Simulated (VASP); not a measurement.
OSZICAR of a VASP run on a bilayer of one MoS2 and one MoSe2 sheet:

### OSZICAR
```
...
DAV:   8    -0.449757687199E+02    0.78660E-06   -0.12671E-06   717   0.529E-03
   9 F= -.44975769E+02 E0= -.44975769E+02  d E =-.218594E-03
       N       E                     dE             d eps       ncg     rms          rms(c)
DAV:   1    -0.449871354874E+02   -0.11366E-01   -0.52096E-01   992   0.468E+00    0.776E-01
DAV:   2    -0.449786335805E+02    0.85019E-02   -0.83076E-02  1095   0.166E+00    0.469E-01
DAV:   3    -0.449763604042E+02    0.22732E-02   -0.94473E-03  1118   0.477E-01    0.161E-01
DAV:   4    -0.449757615303E+02    0.59887E-03   -0.24371E-03  1183   0.252E-01    0.833E-02
DAV:   5    -0.449757554323E+02    0.60980E-05   -0.16604E-04  1251   0.686E-02    0.533E-02
DAV:   6    -0.449757568678E+02   -0.14355E-05   -0.42544E-05  1291   0.352E-02    0.189E-02
DAV:   7    -0.449757564901E+02    0.37777E-06   -0.23186E-05  1100   0.201E-02    0.803E-03
DAV:   8    -0.449757553806E+02    0.11095E-05   -0.54818E-06  1073   0.105E-02    0.510E-03
DAV:   9    -0.449757532994E+02    0.20812E-05   -0.21402E-06   954   0.674E-03    0.296E-03
DAV:  10    -0.449757514931E+02    0.18062E-05   -0.15911E-06   897   0.463E-03    0.139E-03
DAV:  11    -0.449757511747E+02    0.31843E-06   -0.37428E-07   608   0.215E-03
  10 F= -.44975751E+02 E0= -.44975751E+02  d E =-.201049E-03
       N       E                     dE             d eps       ncg     rms          rms(c)
DAV:   1    -0.449778908092E+02   -0.21393E-02   -0.95727E-02   992   0.201E+00    0.337E-01
DAV:   2    -0.449763623650E+02    0.15284E-02   -0.15693E-02  1111   0.723E-01    0.204E-01
DAV:   3    -0.449759199138E+02    0.44245E-03   -0.18564E-03  1110   0.208E-01    0.691E-02
DAV:   4    -0.449758123825E+02    0.10753E-03   -0.45914E-04  1190   0.110E-01    0.372E-02
DAV:   5    -0.449758057585E+02    0.66240E-05   -0.33039E-05  1191   0.308E-02    0.238E-02
DAV:   6    -0.449758003720E+02    0.53865E-05   -0.79377E-06  1161   0.152E-02    0.842E-03
DAV:   7    -0.449757973468E+02    0.30252E-05   -0.44182E-06  1024   0.861E-03    0.356E-03
DAV:   8    -0.449757965048E+02    0.84200E-06   -0.80308E-07   629   0.436E-03
  11 F= -.44975797E+02 E0= -.44975797E+02  d E =-.246379E-03
       N       E                     dE             d eps       ncg     rms          rms(c)
DAV:   1    -0.449764344611E+02   -0.63711E-03   -0.19885E-02  1020   0.954E-01    0.188E-01
DAV:   2    -0.449760618571E+02    0.37260E-03   -0.40248E-03  1116   0.377E-01    0.971E-02
DAV:   3    -0.449759518531E+02    0.11000E-03   -0.57648E-04  1124   0.105E-01    0.301E-02
DAV:   4    -0.449759376752E+02    0.14178E-04   -0.80625E-05  1091   0.497E-02    0.241E-02
DAV:   5    -0.449759379848E+02   -0.30959E-06   -0.80920E-06  1128   0.167E-02
  12 F= -.44975938E+02 E0= -.44975938E+02  d E =-.141480E-03
       N       E                     dE             d eps       ncg     rms          rms(c)
DAV:   1    -0.449807902261E+02   -0.48526E-02   -0.17854E-01  1013   0.286E+00    0.564E-01
DAV:   2    -0.449774147482E+02    0.33755E-02   -0.35541E-02  1109   0.113E+00    0.290E-01
DAV:   3    -0.449764361066E+02    0.97864E-03   -0.50290E-03  1118   0.313E-01    0.903E-02
DAV:   4    -0.449763055953E+02    0.13051E-03   -0.73205E-04  1157   0.150E-01    0.730E-02
DAV:   5    -0.449763003401E+02    0.52552E-05   -0.75297E-05  1125   0.505E-02    0.531E-02
DAV:   6    -0.449762931292E+02    0.72109E-05   -0.39372E-05  1314   0.313E-02    0.103E-02
DAV:   7    -0.449762923523E+02    0.77687E-06   -0.12446E-05  1100   0.143E-02    0.517E-03
DAV:   8    -0.449762914675E+02    0.88484E-06   -0.24436E-06   829   0.810E-03
  13 F= -.44976291E+02 E0= -.44976291E+02  d E =-.494963E-03
       N       E                     dE             d eps       ncg     rms          rms(c)
DAV:   1    -0.449946509400E+02   -0.18359E-01   -0.71492E-01  1013   0.573E+00    0.113E+00
DAV:   2    -0.449810629810E+02    0.13588E-01   -0.14161E-01  1093   0.225E+00    0.578E-01
DAV:   3    -0.449772219118E+02    0.38411E-02   -0.19653E-02  1118   0.628E-01    0.180E-01
DAV:   4    -0.449767042004E+02    0.51771E-03   -0.28513E-03  1113   0.295E-01    0.143E-01
DAV:   5    -0.449766861302E+02    0.18070E-04   -0.30160E-04  1134   0.102E-01    0.105E-01
DAV:   6    -0.449766573604E+02    0.28770E-04   -0.15900E-04  1284   0.616E-02    0.194E-02
DAV:   7    -0.449766554768E+02    0.18836E-05   -0.43285E-05  1212   0.276E-02    0.964E-03
DAV:   8    -0.449766526308E+02    0.28460E-05   -0.10169E-05  1232   0.158E-02    0.560E-03
DAV:   9    -0.449766504136E+02    0.22172E-05   -0.11227E-06   788   0.514E-03    0.181E-03
DAV:  10    -0.449766492167E+02    0.11968E-05   -0.11423E-06   838   0.345E-03    0.220E-03
DAV:  11    -0.449766488628E+02    0.35392E-06   -0.22045E-07   559   0.182E-03
  14 F= -.44976649E+02 E0= -.44976649E+02  d E =-.852358E-03
       N       E                     dE             d eps       ncg     rms          rms(c)
DAV:   1    -0.449785460752E+02   -0.18969E-02   -0.74499E-02  1013   0.185E+00    0.367E-01
DAV:   2    -0.449771343963E+02    0.14117E-02   -0.15029E-02  1093   0.732E-01    0.188E-01
DAV:   3    -0.449767233418E+02    0.41105E-03   -0.21015E-03  1110   0.205E-01    0.584E-02
DAV:   4    -0.449766691138E+02    0.54228E-04   -0.29734E-04  1091   0.949E-02    0.461E-02
DAV:   5    -0.449766686121E+02    0.50171E-06   -0.32312E-05  1149   0.334E-02    0.344E-02
DAV:   6    -0.449766658507E+02    0.27614E-05   -0.16514E-05  1163   0.199E-02    0.649E-03
DAV:   7    -0.449766656181E+02    0.23259E-06   -0.47966E-06  1068   0.945E-03
  15 F= -.44976666E+02 E0= -.44976666E+02  d E =-.869113E-03
       N       E                     dE             d eps       ncg     rms          rms(c)
DAV:   1    -0.449840956216E+02   -0.74298E-02   -0.29816E-01  1013   0.370E+00    0.735E-01
DAV:   2    -0.449784329053E+02    0.56627E-02   -0.59865E-02  1093   0.146E+00    0.376E-01
DAV:   3    -0.449767943927E+02    0.16385E-02   -0.83841E-03  1118   0.410E-01    0.116E-01
DAV:   4    -0.449765778298E+02    0.21656E-03   -0.11956E-03  1113   0.190E-01    0.923E-02
DAV:   5    -0.449765669183E+02    0.10912E-04   -0.12912E-04  1134   0.665E-02    0.687E-02
DAV:   6    -0.449765541834E+02    0.12735E-04   -0.67107E-05  1299   0.401E-02    0.129E-02
DAV:   7    -0.449765523649E+02    0.18185E-05   -0.18934E-05  1070   0.181E-02    0.637E-03
DAV:   8    -0.449765507076E+02    0.16572E-05   -0.43290E-06   974   0.106E-02    0.350E-03
DAV:   9    -0.449765494257E+02    0.12819E-05   -0.61876E-07   647   0.390E-03    0.118E-03
DAV:  10    -0.449765489476E+02    0.47814E-06   -0.49719E-07   679   0.251E-03
  16 F= -.44976549E+02 E0= -.44976549E+02  d E =-.752443E-03
       N       E                     dE             d eps       ncg     rms          rms(c)
DAV:   1    -0.449807939160E+02   -0.42445E-02   -0.16399E-01  1013   0.275E+00    0.544E-01
DAV:   2    -0.449777451358E+02    0.30488E-02   -0.33703E-02  1109   0.110E+00    0.282E-01
DAV:   3    -0.449767982412E+02    0.94689E-03   -0.48643E-03  1111   0.308E-01    0.863E-02
DAV:   4    -0.449766786993E+02    0.11954E-03   -0.67269E-04  1108   0.143E-01    0.689E-02
DAV:   5    -0.449766702487E+02    0.84506E-05   -0.71295E-05  1119   0.496E-02    0.517E-02
DAV:   6    -0.449766576899E+02    0.12559E-04   -0.34913E-05  1283   0.296E-02    0.106E-02
DAV:   7    -0.449766554998E+02    0.21900E-05   -0.12607E-05  1070   0.141E-02    0.495E-03
DAV:   8    -0.449766543601E+02    0.11397E-05   -0.23502E-06   843   0.791E-03    0.254E-03
DAV:   9    -0.449766536085E+02    0.75160E-06   -0.37396E-07   574   0.301E-03
  17 F= -.44976654E+02 E0= -.44976654E+02  d E =-.857104E-03
       N       E                     dE             d eps       ncg     rms          rms(c)
DAV:   1    -0.449768127419E+02   -0.15838E-03   -0.59672E-03  1013   0.525E-01    0.104E-01
DAV:   2    -0.449767025760E+02    0.11017E-03   -0.12091E-03  1109   0.208E-01    0.535E-02
DAV:   3    -0.449766680040E+02    0.34572E-04   -0.17338E-04  1094   0.581E-02    0.165E-02
DAV:   4    -0.449766632944E+02    0.47096E-05   -0.25082E-05  1105   0.275E-02    0.131E-02
DAV:   5    -0.449766622472E+02    0.10472E-05   -0.25468E-06   890   0.946E-03    0.994E-03
DAV:   6    -0.449766611513E+02    0.10959E-05   -0.13136E-06   726   0.636E-03    0.195E-03
DAV:   7    -0.449766609751E+02    0.17627E-06   -0.52535E-07   545   0.353E-03
  18 F= -.44976661E+02 E0= -.44976661E+02  d E =-.864470E-03
       N       E                     dE             d eps       ncg     rms          rms(c)
DAV:   1    -0.449768172979E+02   -0.15615E-03   -0.72513E-02   992   0.162E+00    0.197E-01
DAV:   2    -0.449768066263E+02    0.10672E-04   -0.43977E-03  1050   0.392E-01    0.110E-01
DAV:   3    -0.449767640846E+02    0.42542E-04   -0.19564E-04  1173   0.848E-02    0.620E-02
DAV:   4    -0.449767486867E+02    0.15398E-04   -0.12766E-04  1162   0.563E-02    0.226E-02
DAV:   5    -0.449767471082E+02    0.15785E-05   -0.14983E-05  1080   0.237E-02    0.101E-02
DAV:   6    -0.449767471143E+02   -0.60436E-08   -0.37481E-06  1046   0.888E-03
  19 F= -.44976747E+02 E0= -.44976747E+02  d E =-.861392E-04
       N       E                     dE             d eps       ncg     rms          rms(c)
DAV:   1    -0.449767621444E+02   -0.15036E-04   -0.46097E-03   992   0.411E-01    0.497E-02
DAV:   2    -0.449767623999E+02   -0.25547E-06   -0.28169E-04  1043   0.994E-02    0.276E-02
DAV:   3    -0.449767595931E+02    0.28068E-05   -0.12816E-05  1152   0.216E-02    0.154E-02
DAV:   4    -0.449767587482E+02    0.84491E-06   -0.79483E-06  1048   0.142E-02
  20 F= -.44976759E+02 E0= -.44976759E+02  d E =-.977731E-04
```

### Question
Which electronic solver shows in the log?

### Answer
It is blocked Davidson (ALGO = Normal, or the opening steps of other solvers). The INCAR had ALGO = Normal.

### Question
Can the final energy be trusted as converged?

### Answer
The calculation finished and met its thresholds. It stopped with EDIFF = 1E-6, NELM = 100, NSW = 60 and EDIFFG = -0.02 after 20 ionic steps (PBEsol GGA, plane waves, VASP's PBE PAW potentials (set 64)). That doesn't make it the energy of an isolated bilayer: all cell vectors were free to relax (ISIF = 3), and the one across the vacuum has shrunk from 22.2 Å in the database structure to 16.4 Å, mostly in an earlier relaxation (this run started at 16.7 Å), which leaves only a narrow gap to the periodic images. For an isolated bilayer, hold that vector fixed at a wide vacuum.

The bilayer was built from a database entry that may be metastable or hypothetical.
